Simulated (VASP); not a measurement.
Data:

```xyz
1
Lattice="-1.4207 1.4008 1.4736 1.4207 -1.4008 1.4736 1.4207 1.4008 -1.4736" Properties=species:S:1:pos:R:3 pbc="T T T"
Fe     0.0000     0.0000     0.0000
```
Starting moments (μB, in the order of the record's atoms Fe): 2.5.

These are PBE GGA, VASP's PBE PAW potentials (set 64) (plane waves; VASP) values and carry that method's errors. Numerical set-up: 400 eV cut-off, 16×16×16 Γ-centred mesh, first-order Methfessel-Paxton smearing of 0.10 eV, potentials Fe.

**Question.** Give the stress tensor in GPa (positive for a compressed cell).

**Answer.** 
```
-5.34   0.00   0.00
 0.00  -2.95   0.00
 0.00   0.00  -8.92
```
The pressure is its mean diagonal, -5.74 GPa.

The compound is Fe in the bcc structure. The cell was not relaxed at this level, and the lattice is strained from cubic to orthorhombic (Immm).
